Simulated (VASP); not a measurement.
These are PBE GGA, VASP's PBE PAW potentials (set 64) (plane waves; VASP) values and carry that method's errors.

A VASP calculation is set up with these files.

KPOINTS:
```
kpoints
0
G
 1 1 1
0 0 0
```

### POSCAR
```
LiZn35O35
1
    4.9323206973    -8.5430314063     0.0000000000
    4.9323206973     8.5430314063     0.0000000000
    0.0000000000     0.0000000000    10.5847754337
Zn O Li
35 35 1
Direct
  0.2239507136   0.1113392797   0.2484979833
  0.1089237134   0.2180594415   0.9960371210
  0.2257829391   0.1103544254   0.7534605343
  0.0888327037   0.1777911305   0.5148968361
  0.2230771929   0.4449756568   0.2076459391
  0.1088308389   0.5576524908   0.9960397288
  0.2289492108   0.4478509710   0.7501865787
  0.0886229362   0.5777866196   0.5148215047
  0.2239434161   0.7793896818   0.2484702230
  0.1099784710   0.8883222266   0.0018041991
  0.2256685849   0.7819802176   0.7534624714
  0.1136067754   0.8902571205   0.4998165138
  0.5546799271   0.1107373846   0.2515240390
  0.4463536221   0.2233057200   0.0012731762
  0.5555301904   0.1110899323   0.7507284149
  0.4492886740   0.2277765919   0.5013479857
  0.5553199749   0.4444493050   0.2550536655
  0.4500107599   0.5585003767   0.9949517120
  0.5552960457   0.4460685753   0.7485751899
  0.5552743287   0.7777996595   0.2549841981
  0.4463097503   0.8897935757   0.0012262680
  0.5553724256   0.7760398352   0.7484733247
  0.4492067812   0.8881656568   0.5014087709
  0.8864159159   0.1097118942   0.2488597521
  0.7761387503   0.2213721044   0.0016696419
  0.8849603938   0.1095196638   0.7537226993
  0.7752983913   0.2210471351   0.5018045661
  0.8863237716   0.4435128202   0.2487723102
  0.7770110439   0.5565030540   0.0015485306
  0.8849244649   0.4422095716   0.7536177821
  0.7716795727   0.5544873113   0.4988576824
  0.8883457789   0.7776395085   0.2509553596
  0.7770556683   0.8873520446   0.0015722261
  0.8889758290   0.7779504389   0.7498073555
  0.7718857292   0.8841525253   0.4988718785
  0.2248225791   0.1134521717   0.4387537119
  0.1097646015   0.2205292338   0.1897599679
  0.2230868911   0.1105063666   0.9416421850
  0.1113396559   0.2225714146   0.6937774831
  0.1098077130   0.5560806725   0.1897633578
  0.2218330924   0.4443544052   0.9434915662
  0.1113096883   0.5555264489   0.6937065640
  0.2248055399   0.7782826231   0.4387072987
  0.1108530962   0.8888438268   0.1910928256
  0.2231524345   0.7793264321   0.9416026867
  0.1123444815   0.8895280447   0.6893801722
  0.5546333417   0.1106501457   0.4406307857
  0.4451635642   0.2230985380   0.1901776445
  0.5555409913   0.1111272224   0.9399072695
  0.4450274822   0.2223948270   0.6907393313
  0.5538746907   0.4448016526   0.4408854950
  0.4463877836   0.5566943366   0.1877167091
  0.5566655438   0.4439127942   0.9388482402
  0.4452048816   0.5560030394   0.6905752801
  0.5540506665   0.7759036406   0.4408591152
  0.4451084041   0.8889903727   0.1901350155
  0.5567797176   0.7797238289   0.9387891673
  0.4449479803   0.8893351124   0.6908136962
  0.8888428598   0.1123419154   0.4389654437
  0.7769876394   0.2218638368   0.1908517905
  0.8873445600   0.1103021286   0.9417211436
  0.7782148657   0.2224843783   0.6906138565
  0.8885999029   0.4433254581   0.4389920127
  0.7771816773   0.5559745608   0.1905748079
  0.8872752894   0.4436938889   0.9417073332
  0.7793726548   0.5559333441   0.6890579830
  0.8912626852   0.7790110665   0.4407629888
  0.7771990269   0.8881700570   0.1905792818
  0.8893048938   0.7780423029   0.9395967205
  0.7794682825   0.8903917003   0.6890389276
  0.4848595556   0.5756792651   0.5132709789
```

### INCAR
```
PREC=Normal
LWAVE=.FALSE.
SIGMA=0.05   ! width (eV)
LHYPERFINE=.TRUE.
NUPDOWN=2
ENCUT=400   ! plane-wave cut-off (eV)
MAGMOM=71*0.0282
EDIFF=1E-6
NELECT=630.0
SYSTEM=LiZn35O35
ALGO=Fast
ISPIN=2
LREAL=Auto   ! projection in real space or not
ISYM=0
LASPH=.TRUE.   ! aspherical one-centre terms
LCHARG=.FALSE.
LORBIT=11   ! lm-projected
GGA=PE   ! PBE
ISMEAR=0   ! Gaussian
NELM=100   ! most electronic steps
LMAXMIX=4
NELMIN=4
```

POTCAR, in this order: Zn O Li (PBE.64 set). Program: vasp_gam. Read from the step before: WAVECAR.

The resulting files:

**OUTCAR**
```
 ion  position               nearest neighbor table
   1  0.224  0.111  0.248-  48 1.99  44 2.00  37 2.01  36 2.01
   2  0.109  0.218  0.996-  61 1.98  38 1.98  41 2.01  37 2.05   5 2.96
   3  0.226  0.110  0.753-  50 1.99  38 1.99  46 2.00  39 2.04
   4  0.089  0.178  0.515-  59 1.92  36 1.92  39 1.93  12 2.97  35 3.02
   5  0.223  0.445  0.208-  52 1.92  40 1.93  37 1.93   2 2.96   6 2.96  18 2.97
   6  0.109  0.558  0.996-  65 1.98  45 1.98  41 2.01  40 2.05   5 2.96
   7  0.229  0.448  0.750-  54 1.95  39 2.02  42 2.02  41 2.05
   8  0.089  0.578  0.515-  63 1.92  43 1.93  42 1.93  12 2.97  31 3.02
   9  0.224  0.779  0.248-  56 1.99  44 2.00  40 2.01  43 2.01
  10  0.110  0.888  0.002-  69 2.00  38 2.00  45 2.00  44 2.00
  11  0.226  0.782  0.753-  58 1.99  45 1.99  46 2.01  42 2.04
  12  0.114  0.890  0.500-  67 2.00  46 2.01  43 2.01  36 2.01   4 2.97   8 2.97
  13  0.555  0.111  0.252-  47 2.00  56 2.00  48 2.00  60 2.00
  14  0.446  0.223  0.001-  53 2.00  48 2.00  49 2.00  38 2.01
  15  0.556  0.111  0.751-  58 2.00  50 2.00  49 2.00  62 2.01
  16  0.449  0.228  0.501-  51 1.96  50 2.01  47 2.01  36 2.03
  17  0.555  0.444  0.255-  51 1.97  48 2.01  64 2.01  52 2.02
  18  0.450  0.559  0.995-  53 1.98  57 1.98  41 2.02  52 2.04   5 2.97
  19  0.555  0.446  0.749-  54 1.98  50 2.01  53 2.01  66 2.02  71 3.03
  20  0.555  0.778  0.255-  55 1.97  56 2.01  68 2.01  52 2.02
  21  0.446  0.890  0.001-  57 2.00  49 2.00  56 2.00  45 2.01
  22  0.555  0.776  0.748-  54 1.98  58 2.01  57 2.01  70 2.02  71 3.04
  23  0.449  0.888  0.501-  55 1.96  58 2.01  47 2.01  43 2.03
  24  0.886  0.110  0.249-  60 1.99  68 1.99  37 2.01  59 2.01
  25  0.776  0.221  0.002-  49 1.99  61 2.00  60 2.00  65 2.00
  26  0.885  0.110  0.754-  61 1.99  62 1.99  70 1.99  39 2.04
  27  0.775  0.221  0.502-  47 1.99  62 2.00  59 2.01  63 2.01
  28  0.886  0.444  0.249-  60 1.99  64 1.99  40 2.01  63 2.01
  29  0.777  0.557  0.002-  53 2.00  64 2.00  69 2.00  65 2.01
  30  0.885  0.442  0.754-  65 1.99  62 1.99  66 1.99  42 2.04
  31  0.772  0.554  0.499-  51 1.96  66 2.01  67 2.02  63 2.05  71 2.94   8 3.02
  32  0.888  0.778  0.251-  64 2.00  68 2.00  44 2.00  67 2.01
  33  0.777  0.887  0.002-  57 2.00  68 2.00  69 2.00  61 2.01
  34  0.889  0.778  0.750-  70 2.00  66 2.00  69 2.01  46 2.01
  35  0.772  0.884  0.499-  55 1.96  70 2.01  67 2.02  59 2.05  71 2.95   4 3.02
  36  0.225  0.113  0.439-   4 1.92  12 2.01   1 2.01  16 2.03
  37  0.110  0.221  0.190-   5 1.93   1 2.01  24 2.01   2 2.05
  38  0.223  0.111  0.942-   2 1.98   3 1.99  10 2.00  14 2.01
  39  0.111  0.223  0.694-   4 1.93   7 2.02  26 2.04   3 2.04
  40  0.110  0.556  0.190-   5 1.93   9 2.01  28 2.01   6 2.05
  41  0.222  0.444  0.943-   2 2.01   6 2.01  18 2.02   7 2.05
  42  0.111  0.556  0.694-   8 1.93   7 2.02  30 2.04  11 2.04
  43  0.225  0.778  0.439-   8 1.93  12 2.01   9 2.01  23 2.03
  44  0.111  0.889  0.191-   1 2.00   9 2.00  10 2.00  32 2.00
  45  0.223  0.779  0.942-   6 1.98  11 1.99  10 2.00  21 2.01
  46  0.112  0.890  0.689-   3 2.00  11 2.01  12 2.01  34 2.01
  47  0.555  0.111  0.441-  27 1.99  13 2.00  16 2.01  23 2.01
  48  0.445  0.223  0.190-   1 1.99  14 2.00  13 2.00  17 2.01
  49  0.556  0.111  0.940-  25 1.99  21 2.00  14 2.00  15 2.00
  50  0.445  0.222  0.691-   3 1.99  15 2.00  16 2.01  19 2.01
  51  0.554  0.445  0.441-  71 1.90  31 1.96  16 1.96  17 1.97
  52  0.446  0.557  0.188-   5 1.92  20 2.02  17 2.02  18 2.04
  53  0.557  0.444  0.939-  18 1.98  29 2.00  14 2.00  19 2.01
  54  0.445  0.556  0.691-  71 1.91   7 1.95  22 1.98  19 1.98
  55  0.554  0.776  0.441-  71 1.90  35 1.96  23 1.96  20 1.97
  56  0.445  0.889  0.190-   9 1.99  21 2.00  13 2.00  20 2.01
  57  0.557  0.780  0.939-  18 1.98  33 2.00  21 2.00  22 2.01
  58  0.445  0.889  0.691-  11 1.99  15 2.00  23 2.01  22 2.01
  59  0.889  0.112  0.439-   4 1.92  27 2.01  24 2.01  35 2.05
  60  0.777  0.222  0.191-  24 1.99  28 1.99  25 2.00  13 2.00
  61  0.887  0.110  0.942-   2 1.98  26 1.99  25 2.00  33 2.01
  62  0.778  0.222  0.691-  30 1.99  26 1.99  27 2.00  15 2.01
  63  0.889  0.443  0.439-   8 1.92  27 2.01  28 2.01  31 2.05
  64  0.777  0.556  0.191-  28 1.99  32 2.00  29 2.00  17 2.01
  65  0.887  0.444  0.942-   6 1.98  30 1.99  25 2.00  29 2.01
  66  0.779  0.556  0.689-  30 1.99  34 2.00  31 2.01  19 2.02
  67  0.891  0.779  0.441-  12 2.00  32 2.01  35 2.02  31 2.02
  68  0.777  0.888  0.191-  24 1.99  32 2.00  33 2.00  20 2.01
  69  0.889  0.778  0.940-  10 2.00  29 2.00  33 2.00  34 2.01
  70  0.779  0.890  0.689-  26 1.99  34 2.00  35 2.01  22 2.02
  71  0.485  0.576  0.513-  51 1.90  55 1.90  54 1.91  31 2.94  35 2.95  19 3.03  22 3.04
 Subroutine IBZKPT returns following result:
 Found      1 irreducible k-points:

...
```

File OSZICAR:
```
       N       E                     dE             d eps       ncg     rms          rms(c)
DAV:   1    -0.314529976517E+03   -0.31453E+03   -0.14921E-05  1708   0.672E-02    0.892E-03
RMM:   2    -0.314529975613E+03    0.90452E-06   -0.98260E-06  1694   0.958E-03    0.345E-03
RMM:   3    -0.314529975448E+03    0.16458E-06   -0.10631E-06  1045   0.250E-03    0.144E-03
RMM:   4    -0.314529975346E+03    0.10215E-06   -0.32378E-07  1017   0.106E-03
   1 F= -.31452998E+03 E0= -.31451557E+03  d E =-.288076E-01  mag=     2.0000
```

OUTCAR:
```
------------------------ aborting loop because EDIFF is reached ----------------------------------------
  FORCE on cell =-STRESS in cart. coord.  units (eV):
  Direction    XX          YY          ZZ          XY          YZ          ZX
  --------------------------------------------------------------------------------------
  Total      -22.6817615    -22.5239105    -25.3697410     -0.3622014     -0.0988840      0.2191273
  in kB      -40.7391917    -40.4556721    -45.5671287     -0.6505577     -0.1776077      0.3935792
  external PRESSURE =     -42.2539975 kB  Pullay stress =       0.0000000 kB
  volume of cell :      892.02
      direct lattice vectors                 reciprocal lattice vectors
     4.932320697 -8.543031406  0.000000000     0.101372159 -0.058527234  0.000000000
     4.932320697  8.543031406  0.000000000     0.101372159  0.058527234  0.000000000
     0.000000000  0.000000000 10.584775434     0.000000000  0.000000000  0.094475316
 POSITION                                       TOTAL-FORCE (eV/Angst)
 -----------------------------------------------------------------------------------
      1.65376     -0.96204      2.63030         0.007533     -0.001044      0.011337
      1.61279      0.93235     10.54283         0.007130      0.001225     -0.009082
      1.65794     -0.98611      7.97521         0.006307     -0.004506     -0.006212
      1.31507      0.75997      5.45007         0.007662      0.000470     -0.004093
      3.29505      1.89569      2.19789         0.001405     -0.008715     -0.010407
      3.28731      3.83430     10.54286        -0.000258     -0.006580     -0.010035
      3.33820      1.87008      7.94056        -0.012041      0.004534      0.013343
      3.28695      4.17894      5.44927         0.017749     -0.003884     -0.006761
      4.94876      4.74519      2.63000         0.005971     -0.000024      0.013701
      4.92394      6.64942      0.01910         0.008086     -0.000654      0.010541
      4.97005      4.75259      7.97523         0.009969      0.000104     -0.009453
      4.95138      6.63495      5.29045         0.000253     -0.003515     -0.000340
      3.28205     -3.79262      2.66233        -0.001879      0.005495      0.019208
      3.30297     -1.90551      0.01348         0.002042      0.001527      0.002460
      3.28798     -3.79687      7.94629        -0.000926      0.003733     -0.002397
      3.33950     -1.89238      5.30666        -0.009722     -0.005507      0.008807
      4.93118     -0.94717      2.69969        -0.005124      0.009141     -0.000426
      4.97430      0.92683     10.53134        -0.001851     -0.001486     -0.002273
      4.93905     -0.93313      7.92350        -0.007821      0.004885     -0.013956
      6.57515      1.90104      2.69895        -0.002869     -0.002202      0.007558
      6.59009      3.78870      0.01298         0.004428     -0.002620      0.005059
      6.56695      1.88517      7.92242        -0.009823      0.002433     -0.009631
      6.59635      3.75004      5.30730         0.001755      0.005351      0.005054
      4.91322     -6.63541      2.63412         0.001161     -0.002925      0.015014
      4.92004     -4.73939      0.01767        -0.001096      0.005688      0.014345
      4.90509     -6.62461      7.97799        -0.008478     -0.000712     -0.012767
      4.91430     -4.73499      5.31149        -0.001216      0.002077     -0.000710
      6.55918     -3.78295      2.63320         0.003947     -0.000957      0.016784
      6.57732     -1.88381      0.01639         0.000703     -0.003607     -0.000818
      6.54585     -3.78213      7.97687        -0.003503      0.012963     -0.006882
      6.54108     -1.85548      5.28030        -0.008961      0.017583      0.007412
      8.21717     -0.94577      2.65631         0.006129     -0.005365      0.008248
      8.20939      0.94227      0.01664         0.001657     -0.002187      0.001056
      8.22181     -0.94849      7.93654         0.004136     -0.005296      0.005614
      8.16811      0.95910      5.28045        -0.023410      0.004422      0.002588
      1.66848     -0.95144      4.64411        -0.007972     -0.000494      0.003630
      1.62912      0.94627      2.00857         0.009406     -0.003795      0.010844
      1.64539     -0.96178      9.96707         0.007592     -0.009244     -0.009404
      1.64696      0.95026      7.34348         0.005649     -0.003157     -0.000488
      3.28438      3.81252      2.00860         0.000650      0.002269      0.011642
      3.28585      1.90101      9.98665         0.009629     -0.008475      0.014500
      3.28905      3.79496      7.34273         0.001480     -0.005517     -0.003628
      4.94755      4.72837      4.64362        -0.014330      0.002252      0.011241
      4.93083      6.64640      2.02267         0.003363     -0.002770      0.006047
      4.94455      4.75141      9.96665         0.008624      0.002412     -0.006561
      4.94156      6.63950      7.29693        -0.009238      0.007619     -0.013335
      3.28139     -3.79296      4.66398         0.010882     -0.007350      0.003206
      3.29608     -1.89711      2.01299         0.000659      0.011648     -0.005054
      3.28822     -3.79664      9.94871        -0.003350      0.005896      0.011027
      3.29194     -1.90196      7.31132         0.003687     -0.005326      0.005590
      4.92579     -0.93181      4.66667         0.010375      0.005538     -0.010027
      4.94752      0.94235      1.98694         0.009587     -0.006281      0.003521
      4.93517     -0.96325      9.93750        -0.000181      0.004540     -0.014697
      4.93828      0.94655      7.30958         0.010872     -0.006484     -0.000484
      6.55976      1.89530      4.66639        -0.009898     -0.013310     -0.005532
      6.58020      3.79210      2.01254        -0.010204     -0.009168     -0.006279
      6.59206      1.90462      9.93687        -0.004797     -0.008913     -0.016185
      6.58111      3.79641      7.31211         0.009203     -0.001612     -0.001290
      4.93816     -6.63367      4.64635        -0.016261     -0.002822      0.003399
      4.92666     -4.74244      2.02012         0.011962     -0.000795     -0.004393
      4.92071     -6.63830      9.96791        -0.012799     -0.000781     -0.001895
      4.93577     -4.74762      7.30999        -0.003602      0.003285     -0.001285
      6.56948     -3.80399      4.64663        -0.012065      0.013535     -0.006415
      6.57555     -1.88978      2.01719        -0.003165     -0.000637      0.001170
      6.56477     -3.78953      9.96776        -0.007018      0.013604     -0.003808
      6.58616     -1.90885      7.29352         0.008232      0.012016     -0.009352
      8.23833     -0.95897      4.66538        -0.002711      0.003132      0.007179
      8.21413      0.94803      2.01724        -0.005941     -0.001365      0.002176
      8.22389     -0.95052      9.94542        -0.011144      0.005445     -0.015969
      8.23628      0.94762      7.29332        -0.009014     -0.013220     -0.010398
      5.23092      0.77588      5.43286         0.022793     -0.001523     -0.010576
 -----------------------------------------------------------------------------------
    total drift:                                0.046526     -0.024778      0.025642
  FREE ENERGIE OF THE ION-ELECTRON SYSTEM (eV)
  ---------------------------------------------------
  free  energy   TOTEN  =      -314.5299753461 eV

  energy  without entropy=     -314.5011677485  energy(sigma->0) =     -314.51557155

 total charge

# of ion       s       p       d       tot
------------------------------------------
    1        0.444   0.451   9.886  10.781
    2        0.449   0.455   9.884  10.788
    3        0.448   0.453   9.884  10.784
    4        0.506   0.455   9.865  10.827
    5        0.497   0.459   9.870  10.826
    6        0.449   0.455   9.884  10.788
    7        0.442   0.446   9.883  10.771
    8        0.506   0.455   9.865  10.826
    9        0.444   0.452   9.886  10.782
   10        0.446   0.455   9.885  10.786
   11        0.448   0.453   9.884  10.785
   12        0.450   0.455   9.882  10.788
   13        0.445   0.452   9.883  10.781
...
```
(Selected blocks of OUTCAR.)

OUTCAR:
```
 val. band max:        1.4176122353   @ k =   0.0000   0.0000   0.0000

 cond. band min:       0.7718963464   @ k =   0.0000   0.0000   0.0000


 Fermi energy:         1.7103963416

 spin component 1

 k-point     1 :       0.0000    0.0000    0.0000
  band No.  band energies     occupation
      1     -17.0745      1.00000
      2     -16.8102      1.00000
      3     -16.7882      1.00000
      4     -16.7729      1.00000
      5     -16.7105      1.00000
      6     -16.6544      1.00000
      7     -16.6043      1.00000
      8     -16.5977      1.00000
      9     -16.5856      1.00000
     10     -16.5687      1.00000
     11     -16.5526      1.00000
     12     -16.5245      1.00000
     13     -16.5000      1.00000
     14     -16.4891      1.00000
     15     -16.4500      1.00000
     16     -16.4072      1.00000
     17     -16.3971      1.00000
     18     -16.3957      1.00000
     19     -16.3524      1.00000
     20     -16.3457      1.00000
     21     -16.3450      1.00000
     22     -16.3331      1.00000
     23     -16.2930      1.00000
     24     -16.2759      1.00000
     25     -16.2597      1.00000
     26     -16.2568      1.00000
     27     -16.2408      1.00000
     28     -16.2398      1.00000
     29     -16.2219      1.00000
     30     -16.2053      1.00000
     31     -16.2032      1.00000
     32     -16.1604      1.00000
     33     -15.9019      1.00000
     34     -15.8678      1.00000
     35     -15.8607      1.00000
     36      -5.3719      1.00000
     37      -5.3304      1.00000
     38      -5.3288      1.00000
     39      -5.3108      1.00000
     40      -5.2795      1.00000
     41      -5.2754      1.00000
     42      -5.2461      1.00000
     43      -5.2191      1.00000
     44      -5.1863      1.00000
     45      -5.1553      1.00000
     46      -5.1541      1.00000
     47      -5.1185      1.00000
     48      -5.1124      1.00000
     49      -5.0780      1.00000
...
```

At this cut-off the stress carries a Pulay error, which pulls relaxed volumes low. The cell is charged, with a uniform compensating background.  The supercell is sampled at Γ alone, which is coarse: total energies, pressure and levels can be off, energies of defects by several tenths of an eV.

The cell is a supercell with a defect, built from ZnO (wurtzite): Li_Zn-vac_O, charge +1. Its 630 electrons would just fill the valence bands as a closed-shell singlet. NUPDOWN=2 forces a triplet instead, an excited state with one electron raised above a hole in the spin-down valence bands. That is why the printed "val. band max" lies above the "cond. band min"; the two don't give a band gap.
